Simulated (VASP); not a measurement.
# Cl-terminated Ge(111): relaxation, ionisation energy and affinity, part 2 of 3

Aim: ionisation energy and electron affinity of Cl-terminated Ge(111), from a slab and a bulk run lined up through core potentials.

VASP 6.6.1, plane waves and PAW; the level of theory is named at each step.

So far. Step 2 (Relaxing the bulk crystal): The run ended after 2 ionic steps, 0.005 eV below its first step, once forces and stress met EDIFFG = -0.02. Step 3 (Band edges of the bulk): The run ends at a pressure of -0.19 GPa.

## 4. Surface relaxation

This step: PBEsol; plane waves and PAW (Ge, H, Cl) (VASP 6.6.1).

System of this step: Cl-terminated Ge(111). The cell holds 12 atoms: 10 Ge, 1 H and 1 Cl. Cell: a = 4.035 Å, b = 4.035 Å, c = 33.712 Å, α = 90.0°, β = 90.0°, γ = 60.0°. It derives from Ge. 10 layers of Ge at this functional's lattice, Cl on top and H below. Vacuum lies along c.

All atoms relax at the fixed cell.

The input, INCAR:

```
SYSTEM = Ge10HCl
PREC = Normal
ENCUT = 320
EDIFF = 1E-05
NELM = 120
ISMEAR = 0
SIGMA = 0.03
LREAL = .FALSE.
ALGO = Fast
GGA = PS
NBANDS = 36
LORBIT = 11
LWAVE = .FALSE.
LCHARG = .FALSE.
KPAR = 4
LASPH = .TRUE.
IBRION = 2
NSW = 60
ISIF = 2
EDIFFG = -0.03
POTIM = 0.4
MAXMIX = 40
IDIPOL = 3
LDIPOL = .TRUE.
DIPOL = 0.5 0.5 0.493
```

The input, POSCAR:

```
Ge10HCl
1.0
    4.0349446758      0.0000000000      0.0000000000
    2.0174723379      3.4943645921      0.0000000000
    0.0000000000      0.0000000000     33.7117037612
Ge H Cl
10 1 1
Direct
    0.3333333300      0.3333333300      0.2835810400
    0.6666666700      0.6666666700      0.3080126000
    0.6666666700      0.6666666700      0.3813072900
    0.0000000000      0.0000000000      0.4057388600
    0.0000000000      0.0000000000      0.4790335500
    0.3333333300      0.3333333300      0.5034651100
    0.3333333300      0.3333333300      0.5767598000
    0.6666666700      0.6666666700      0.6011913700
    0.6666666700      0.6666666700      0.6744860600
    0.0000000000      0.0000000000      0.6989176200
    0.3333333300      0.3333333300      0.2373063100
    0.0000000000      0.0000000000      0.7626936900
```

The input, KPOINTS:

```
Automatic mesh
0
Gamma
9 9 1
0 0 0
```

PAW data sets: Ge, H and Cl (PBE family, release 64).

On the command line:

```sh
$ mpirun -np 4 vasp_std
```

What it wrote:

```text
[banner, memory and clock lines left out]
running    4 mpi-ranks, on    1 nodes
 distrk:  each k-point on    1 cores,    4 groups
 distr:  one band on    1 cores,    1 groups

 POSCAR found type information on POSCAR GeH Cl
 POSCAR found :  3 types and      12 ions
 [... a notice as in an earlier step ...]

 LDA part: xc-table for (Slater+PW92), standard interpolation
 POSCAR, INCAR and KPOINTS ok, starting setup
 FFT: planning ... GRIDC
 FFT: planning ... GRID_SOFT
 FFT: planning ... GRID
 WAVECAR not read
 entering main loop
       N       E                     dE             d eps       ncg     rms          rms(c)
DAV:   1     0.208935478230E+03    0.20894E+03   -0.12503E+04   864   0.689E+02
DAV:   2    -0.303563833217E+02   -0.23929E+03   -0.22856E+03  1208   0.155E+02
DAV:   3    -0.550725641783E+02   -0.24716E+02   -0.24280E+02  1052   0.532E+01
DAV:   4    -0.558257428509E+02   -0.75318E+00   -0.74964E+00  1160   0.104E+01
DAV:   5    -0.558510121948E+02   -0.25269E-01   -0.25253E-01  1136   0.186E+00    0.902E+00
RMM:   6    -0.552293216181E+02    0.62169E+00   -0.36801E-01   864   0.195E+00    0.551E+00
RMM:   7    -0.549466380283E+02    0.28268E+00   -0.72183E-01   864   0.291E+00    0.635E-01
RMM:   8    -0.549433617824E+02    0.32762E-02   -0.57151E-02   881   0.995E-01    0.271E-01
RMM:   9    -0.549426938570E+02    0.66793E-03   -0.14581E-02   927   0.442E-01    0.137E-01
RMM:  10    -0.549425956412E+02    0.98216E-04   -0.25804E-03   918   0.180E-01    0.781E-02
RMM:  11    -0.549429169150E+02   -0.32127E-03   -0.11219E-03   877   0.114E-01    0.299E-02
RMM:  12    -0.549430087397E+02   -0.91825E-04   -0.36650E-04   910   0.604E-02    0.203E-02
RMM:  13    -0.549433174665E+02   -0.30873E-03   -0.19736E-04   831   0.444E-02    0.111E-02
RMM:  14    -0.549434550839E+02   -0.13762E-03   -0.77527E-05   729   0.258E-02    0.935E-03
RMM:  15    -0.549436766237E+02   -0.22154E-03   -0.62981E-05   705   0.211E-02    0.525E-03
RMM:  16    -0.549437085691E+02   -0.31945E-04   -0.15372E-05   612   0.110E-02    0.381E-03
RMM:  17    -0.549437565488E+02   -0.47980E-04   -0.50368E-06   562   0.727E-03    0.168E-03
RMM:  18    -0.549437814146E+02   -0.24866E-04   -0.24040E-06   485   0.482E-03    0.168E-03
RMM:  19    -0.549437975205E+02   -0.16106E-04   -0.10618E-06   406   0.372E-03    0.100E-03
RMM:  20    -0.549438033139E+02   -0.57935E-05   -0.32631E-07   328   0.303E-03
   1 F= -.54943803E+02 E0= -.54943802E+02  d E =-.549438E+02
 curvature:   0.00 expect dE= 0.000E+00 dE for cont linesearch  0.000E+00
 trial: gam= 0.00000 g(F)=  0.226E-01 g(S)=  0.000E+00 ort = 0.000E+00 (trialstep = 0.100E+01)
 search vector abs. value=  0.226E-01
 bond charge predicted
       N       E                     dE             d eps       ncg     rms          rms(c)
DAV:   1    -0.549517898657E+02   -0.79923E-02   -0.43548E-01  1032   0.233E+00    0.747E-01
RMM:   2    -0.549512063306E+02    0.58354E-03   -0.45531E-02   865   0.809E-01    0.394E-01
RMM:   3    -0.549523323462E+02   -0.11260E-02   -0.12382E-02   878   0.415E-01    0.166E-01
RMM:   4    -0.549522897296E+02    0.42617E-04   -0.33210E-03   919   0.228E-01    0.766E-02
RMM:   5    -0.549529650530E+02   -0.67532E-03   -0.67001E-04   885   0.109E-01    0.329E-02
RMM:   6    -0.549530747287E+02   -0.10968E-03   -0.42048E-04   844   0.674E-02    0.264E-02
RMM:   7    -0.549531204811E+02   -0.45752E-04   -0.77584E-05   787   0.345E-02    0.231E-02
RMM:   8    -0.549531236583E+02   -0.31772E-05   -0.27777E-05   646   0.192E-02
   2 F= -.54953124E+02 E0= -.54953124E+02  d E =-.932034E-02
[... from here on, the cycles between the ionic steps are left out ...]
   3 F= -.54953372E+02 E0= -.54953372E+02  d E =-.956905E-02
   4 F= -.54955045E+02 E0= -.54955045E+02  d E =-.167260E-02
   5 F= -.54956692E+02 E0= -.54956692E+02  d E =-.331921E-02
   6 F= -.54957398E+02 E0= -.54957398E+02  d E =-.706069E-03
   7 F= -.54957506E+02 E0= -.54957506E+02  d E =-.814749E-03
   8 F= -.54957938E+02 E0= -.54957938E+02  d E =-.431932E-03
   9 F= -.54957938E+02 E0= -.54957938E+02  d E =-.432025E-03
  10 F= -.54957936E+02 E0= -.54957936E+02  d E =-.429315E-03
 curvature:  -0.90 expect dE=-0.191E-03 dE for cont linesearch -0.152E-06
 trial: gam= 0.45455 g(F)=  0.211E-03 g(S)=  0.000E+00 ort = 0.117E-04 (trialstep = 0.166E+01)
 search vector abs. value=  0.389E-03
 bond charge predicted
       N       E                     dE             d eps       ncg     rms          rms(c)
DAV:   1    -0.549581575166E+02   -0.21474E-03   -0.12624E-02   880   0.458E-01    0.419E-02
RMM:   2    -0.549581658850E+02   -0.83684E-05   -0.56713E-04   867   0.984E-02    0.114E-01
RMM:   3    -0.549582028220E+02   -0.36937E-04   -0.12351E-04   867   0.456E-02    0.125E-01
RMM:   4    -0.549582060996E+02   -0.32776E-05   -0.38717E-05   681   0.231E-02
  11 F= -.54958206E+02 E0= -.54958206E+02  d E =-.270461E-03
 trial-energy change:   -0.000270  1 .order   -0.000257   -0.000360   -0.000153
 step:   2.8892(harm=  2.8892)  dis= 0.00533  next Energy=   -54.958248 (dE=-0.313E-03)
 reached required accuracy - stopping structural energy minimisation
```

Run time: 61 s. Hardware: 4 MPI ranks of Intel Xeon 6975P-C (Granite Rapids), shared host; peak memory 1.1 GiB.

Parts of OUTCAR (step 4):

```text
  LATTYP: Found a hexagonal cell.
 ALAT       =     4.0349446758
 C/A-ratio  =     8.3549358095

 Subroutine GETGRP returns: Found  6 space group operations
 (whereof  6 operations were pure point group operations)

The static configuration has the point symmetry C_3v.

 Found     12 irreducible k-points:

   k-points           NKPTS =     12   k-points in BZ     NKDIM =     12   number of bands    NBANDS=     36

   dimension x,y,z NGX =    18 NGY =   18 NGZ =  150
   dimension x,y,z NGXF=    36 NGYF=   36 NGZF=  300

   ENCUT  =  320.0 eV  23.52 Ry    4.85 a.u.   5.89  5.89 49.17*2*pi/ulx,y,z

   NELECT =      48.0000    total number of electrons

 dipolmoment           0.000000      0.000000      0.126633 electrons x Angstroem

 E-fermi :  -0.4415

 k-point     1 :       0.0000    0.0000    0.0000
  band No.  band energies     occupation
    ...
     20      -1.2087      2.00000
     21      -0.8267      2.00000
     22      -0.8267      2.00000
     23      -0.5315      1.99998
     24      -0.5315      1.99998
     25      -0.3549      0.00004
     26      -0.2684      0.00000
     27      -0.1916      0.00000
     28       0.0813      0.00000
     29       0.3021      0.00000
    ...

 k-point     2 :       0.1111    0.0000    0.0000
  band No.  band energies     occupation
    ...
     20      -1.8241      2.00000
     21      -1.4487      2.00000
     22      -1.2751      2.00000
     23      -1.0399      2.00000
     24      -0.7356      2.00000
     25       0.6767      0.00000
     26       0.7312      0.00000
     27       0.8627      0.00000
     28       1.0748      0.00000
     29       1.3068      0.00000
    ...

  Total       -0.1948168     -0.1948168     -0.9055702      0.0000000     -0.0000000      0.0000000
  in kB       -0.6566750     -0.6566750     -3.0524335      0.0000000     -0.0000000      0.0000000
  external PRESSURE =      -1.4552611 kB  Pullay stress =       0.0000000 kB

  energy-cutoff  :      320.00
  volume of cell :      475.32
      direct lattice vectors                 reciprocal lattice vectors
     4.034944676  0.000000000  0.000000000     0.247834873 -0.143087530  0.000000000
     2.017472338  3.494364592  0.000000000     0.000000000  0.286175061  0.000000000
     0.000000000  0.000000000 33.711703761     0.000000000  0.000000000  0.029663289

 POSITION                                       TOTAL-FORCE (eV/Angst)
 -----------------------------------------------------------------------------------
      2.01747      1.16479      9.59489        -0.000000     -0.000000      0.006680
      4.03494      2.32958     10.37906         0.000000      0.000000      0.009935
      4.03494      2.32958     12.84062         0.000000      0.000000      0.016886
      6.05242      3.49436     13.66652         0.000000      0.000000      0.017251
      2.01747      3.49436     16.14066        -0.000000      0.000000      0.014045
      2.01747      1.16479     16.97145         0.000000      0.000000     -0.015042
      2.01747      1.16479     19.44623         0.000000      0.000000     -0.029524
      4.03494      2.32958     20.27589         0.000000      0.000000     -0.017020
      4.03494      2.32958     22.74798         0.000000      0.000000     -0.004044
      0.00000      0.00000     23.53027        -0.000000     -0.000000     -0.022078
      2.01747      1.16479      8.02701         0.000000      0.000000      0.014766
      4.03494      0.00000     25.69966         0.000000      0.000000      0.008145
 -----------------------------------------------------------------------------------
    total drift:                                0.000103      0.000060      0.012621

  FREE ENERGIE OF THE ION-ELECTRON SYSTEM (eV)
  ---------------------------------------------------
  free  energy   TOTEN  =       -54.9582060996 eV

  energy  without entropy=      -54.9582059983  energy(sigma->0) =      -54.95820605

 vacuum level on the upper side and lower side of the slab         5.334         3.706

 total charge
# of ion       s       p       d       tot
------------------------------------------
    1        1.114   1.309   0.069   2.493
    2        1.126   1.262   0.058   2.446
    3        1.132   1.242   0.058   2.432
    4        1.135   1.234   0.058   2.427
    5        1.136   1.232   0.057   2.426
    6        1.136   1.232   0.057   2.425
    7        1.137   1.231   0.058   2.425
    8        1.135   1.235   0.057   2.427
    9        1.142   1.257   0.056   2.454
   10        1.124   1.197   0.100   2.421
   11        0.520   0.010   0.000   0.530
   12        1.599   3.465   0.000   5.065
--------------------------------------------------
tot         13.436  15.906   0.628  29.970

[... 1 part as in an earlier step ...]

[... 7 further parts left out ...]
```

CONTCAR:

```
Ge10HCl
   1.00000000000000
     4.0349446758000003    0.0000000000000000    0.0000000000000000
     2.0174723379000001    3.4943645921000002    0.0000000000000000
     0.0000000000000000    0.0000000000000000   33.7117037611999990
  Ge              H               Cl
    10     1     1
Direct
     0.3333333300000021    0.3333333300000021    0.2846158442885113
     0.6666666699999979    0.6666666699999979    0.3078770369702125
     0.6666666699999979    0.6666666699999979    0.3808950776957735
     1.0000000000000000    1.0000000000000000    0.4053938390804230
     0.0000000000000000    1.0000000000000000    0.4787851299389676
     0.3333333300000021    0.3333333300000021    0.5034289977144512
     0.3333333300000021    0.3333333300000021    0.5768391408907916
     0.6666666699999979    0.6666666699999979    0.6014495150453040
     0.6666666699999979    0.6666666699999979    0.6747797601049064
     0.0000000000000000    0.0000000000000000    0.6979851799774424
     0.3333333300000021    0.3333333300000021    0.2381074903875475
     1.0000000000000000    0.0000000000000000    0.7623362879056700
```

The gap is read on the k-mesh alone, so it is an upper bound where the band edges lie off the mesh. The run keeps the 6 symmetry operations of its start, so it cannot find a distortion of lower symmetry.

Relaxation path:

```tsv
step	energy less that of the first step (eV)	largest force (eV/Å)
1	0.0000	0.5311
2	-0.0093	0.2031
3	-0.0096	0.1348
4	-0.0112	0.1058
5	-0.0129	0.0783
6	-0.0136	0.0505
7	-0.0137	0.0715
8	-0.0141	0.0357
9	-0.0141	0.0393
10	-0.0141	0.0386
11	-0.0144	0.0295
```

The atoms that moved most (Å):

```tsv
atom	dx	dy	dz	length
Ge1	0.000	0.000	0.035	0.035
Ge10	0.000	0.000	-0.031	0.031
H11	0.000	0.000	0.027	0.027
Ge3	0.000	0.000	-0.014	0.014
Cl12	0.000	0.000	-0.012	0.012
Ge4	0.000	0.000	-0.012	0.012
Ge9	0.000	0.000	0.010	0.010
Ge8	0.000	0.000	0.009	0.009
```

The relaxed structure:

```xyz
12
Lattice="4.0349 0.0000 0.0000 2.0175 3.4944 0.0000 0.0000 0.0000 33.7117" Properties=species:S:1:pos:R:3
Ge    2.0175    1.1648    9.5949
Ge    4.0349    2.3296   10.3791
Ge    4.0349    2.3296   12.8406
Ge    0.0000    0.0000   13.6665
Ge    0.0000    0.0000   16.1407
Ge    2.0175    1.1648   16.9714
Ge    2.0175    1.1648   19.4462
Ge    4.0349    2.3296   20.2759
Ge    4.0349    2.3296   22.7480
Ge    0.0000    0.0000   23.5303
H     2.0175    1.1648    8.0270
Cl    0.0000    0.0000   25.6997
```

This step gave:

| Quantity | Value |
| --- | --- |
| electronic cycles | 64 |
| electrons | 48 |
| free energy (TOTEN) | -54.9582 eV |
| Fermi energy | -0.4415 eV |
| metallic | no |
| dipole moment | 0, 0, 0.1266 e·Å |
| gap on the k-mesh | 0.1766 eV |
| least direct gap on the k-mesh | 0.1766 eV |

The run ended after 11 ionic steps, 0.014 eV below its first step, once the forces on the free atoms met EDIFFG = -0.03.

VASP counts the dipole in electrons times Å, so a positive number points the physical dipole along −c.

(Continued in part 3 of 3.)

[Lines on the potential files, build, host, timing and source positions are cut from VASP's logs without a mark.]

[Logs are printed without paths, hosts, clocks, repeated set-up lines and the standing remarks that a program may print on its own settings, such as how far it seeks lower states.]

[Hosts, paths, dates, database ids (printed as entryN), source tags and the programs' standing remarks are cut or masked in the printed files.]

[Runs that stopped without an error message from VASP are left out.]

[In band tables of VASP the shares of atoms and orbitals are scaled to a sum of 1 inside the atoms' spheres.]
